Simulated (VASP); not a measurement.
All values below come from PBE GGA, VASP's PBE PAW potentials (set 64) (plane waves; VASP).

The input files of a VASP run:

POSCAR:
```
Sn
1
    0.0000000000     3.3093900000     3.3093900000
    3.3093900000     0.0000000000     3.3093900000
    3.3093900000     3.3093900000     0.0000000000
Sn
2
Direct
  0.0000000000   0.0000000000   0.0000000000
  0.2500000000   0.2500000000   0.2500000000
```

INCAR:
```
ALGO = Normal
EDIFF = 1E-6
ENCUT = 400
GGA = PE
ISIF = 2
ISMEAR = 0
LASPH = T
LCHARG = F
LMAXMIX = 4
LREAL = F
LWAVE = F
NELM = 100
PREC = Accurate
SIGMA = 0.05
SYSTEM = Sn
```

### KPOINTS
```
K-points
0
G
  2 2 2
0 0 0
```

POTCAR, in this order: Sn_d (PBE.64 set). Program: vasp_std.

Output of the run:

OUTCAR:
```
 ion  position               nearest neighbor table
   1  0.000  0.000  0.000-   2 2.87   2 2.87   2 2.87   2 2.87
   2  0.250  0.250  0.250-   1 2.87   1 2.87   1 2.87   1 2.87
  LATTYP: Found a face centered cubic cell.
 ALAT       =     6.6187800000
 Subroutine PRICEL returns:
 Original cell was already a primitive cell.
 Subroutine GETGRP returns: Found 48 space group operations
The static configuration has the point symmetry T_d .
 The point group associated with its full space group is O_h .
The dynamic configuration has the point symmetry T_d .
 Subroutine INISYM returns: Found 48 space group operations
 Subroutine IBZKPT returns following result:
 Found      3 irreducible k-points:

 Following reciprocal coordinates:
            Coordinates               Weight
  0.000000  0.000000  0.000000      1.000000
  0.500000  0.000000  0.000000      4.000000
  0.500000  0.500000  0.000000      3.000000
   k-points           NKPTS =      3   k-points in BZ     NKDIM =      3   number of bands    NBANDS=     18
   number of dos      NEDOS =    301   number of ions     NIONS =      2
   total plane-waves  NPLWV =  32768
   dimension x,y,z NGX =    32 NGY =   32 NGZ =   32
   dimension x,y,z NGXF=    64 NGYF=   64 NGZF=   64
...
```

OSZICAR:
```
       N       E                     dE             d eps       ncg     rms          rms(c)
DAV:   1     0.194775463580E+03    0.19478E+03   -0.13350E+04   108   0.188E+03
DAV:   2     0.115515323463E+02   -0.18322E+03   -0.18154E+03   108   0.388E+02
DAV:   3    -0.520530509535E+01   -0.16757E+02   -0.16624E+02   116   0.135E+02
DAV:   4    -0.576950398251E+01   -0.56420E+00   -0.56325E+00   124   0.269E+01
DAV:   5    -0.579012585312E+01   -0.20622E-01   -0.20621E-01   144   0.439E+00    0.284E+00
DAV:   6    -0.573767390909E+01    0.52452E-01   -0.28967E-02   124   0.144E+00    0.171E+00
DAV:   7    -0.571590549954E+01    0.21768E-01   -0.68898E-02   128   0.199E+00    0.176E-01
DAV:   8    -0.571997187923E+01   -0.40664E-02   -0.58750E-03   120   0.561E-01    0.332E-02
DAV:   9    -0.572024930912E+01   -0.27743E-03   -0.38657E-04   124   0.128E-01    0.158E-02
DAV:  10    -0.572027978609E+01   -0.30477E-04   -0.55709E-05   112   0.490E-02    0.347E-03
DAV:  11    -0.572028274670E+01   -0.29606E-05   -0.42141E-06    92   0.242E-02    0.212E-03
DAV:  12    -0.572028276669E+01   -0.19992E-07   -0.98910E-07    74   0.656E-03
   1 F= -.57202828E+01 E0= -.57132304E+01  d E =-.141047E-01
```

### OUTCAR
```
------------------------ aborting loop because EDIFF is reached ----------------------------------------
  FORCE on cell =-STRESS in cart. coord.  units (eV):
  Direction    XX          YY          ZZ          XY          YZ          ZX
  --------------------------------------------------------------------------------------
  Total        3.8343975      3.8343975      3.8343975      0.0000000      0.0000000      0.0000000
  in kB       84.7488608     84.7488608     84.7488608      0.0000000      0.0000000      0.0000000
  external PRESSURE =      84.7488608 kB  Pullay stress =       0.0000000 kB
  volume of cell :       72.49
      direct lattice vectors                 reciprocal lattice vectors
     0.000000000  3.309390000  3.309390000    -0.151085245  0.151085245  0.151085245
     3.309390000  0.000000000  3.309390000     0.151085245 -0.151085245  0.151085245
     3.309390000  3.309390000  0.000000000     0.151085245  0.151085245 -0.151085245
 POSITION                                       TOTAL-FORCE (eV/Angst)
 -----------------------------------------------------------------------------------
      0.00000      0.00000      0.00000        -0.000000     -0.000000     -0.000000
      1.65470      1.65470      1.65470         0.000000      0.000000      0.000000
 -----------------------------------------------------------------------------------
    total drift:                               -0.000000      0.000000      0.000000
  FREE ENERGIE OF THE ION-ELECTRON SYSTEM (eV)
  ---------------------------------------------------
  free  energy   TOTEN  =        -5.7202827667 eV

  energy  without entropy=       -5.7061780268  energy(sigma->0) =       -5.71323040
```
(Selected blocks of OUTCAR.)

### OUTCAR
```
 val. band max:        4.1487264679   @ k =   0.0000   0.0000   0.0000

 cond. band min:       5.0380844072   @ k =   0.5000   0.0000   0.0000


 Fermi energy:         5.0380844071

 k-point     1 :       0.0000    0.0000    0.0000
  band No.  band energies     occupation
      1     -16.2633      2.00000
      2     -16.2633      2.00000
      3     -16.2633      2.00000
      4     -16.2125      2.00000
      5     -16.2125      2.00000
      6     -15.9455      2.00000
      7     -15.9455      2.00000
      8     -15.9455      2.00000
      9     -15.9417      2.00000
     10     -15.9417      2.00000
     11      -5.0641      2.00000
     12       4.1487      2.00000
     13       5.2461      0.00000
     14       5.2461      0.00000
     15       5.2461      0.00000
     16       7.2690      0.00000
     17       7.2690      0.00000
     18       7.2690      0.00000

 k-point     2 :       0.5000    0.0000    0.0000
  band No.  band energies     occupation
      1     -16.2947      2.00000
      2     -16.2947      2.00000
      3     -16.2396      2.00000
      4     -16.1604      2.00000
      5     -16.1604      2.00000
      6     -16.0000      2.00000
      7     -16.0000      2.00000
      8     -15.9742      2.00000
      9     -15.8983      2.00000
     10     -15.8983      2.00000
     11      -3.5518      2.00000
     12      -0.9296      2.00000
     13       4.1172      2.00000
     14       4.1172      2.00000
     15       5.0381      1.00000
     16       8.3245      0.00000
     17       8.3245      0.00000
     18      10.8242      0.00000

 k-point     3 :       0.5000    0.5000    0.0000
  band No.  band energies     occupation
      1     -16.3080      2.00000
      2     -16.3080      2.00000
      3     -16.1903      2.00000
      4     -16.1903      2.00000
      5     -16.0754      2.00000
      6     -16.0754      2.00000
      7     -16.0037      2.00000
      8     -16.0037      2.00000
      9     -15.8807      2.00000
...
```

Unless said otherwise, spin-orbit coupling is left out, though it shifts the bands of the heavy elements here.

The compound is Sn in the diamond structure, grey tin, stable below 13 °C. The cell was not relaxed at this level. The k-mesh is coarse (spacing up to 0.82 per Å, 2π included), so the energy, pressure and occupations are not to be taken as converged. The printed band edges do not show a gap: band 15 at (0.5, 0, 0) is half filled and sets the Fermi energy, so the run is metallic. The run is one of a series of settings (KPOINTS 2×2×2 Γ-centred mesh against the base run), some of them coarse on purpose.
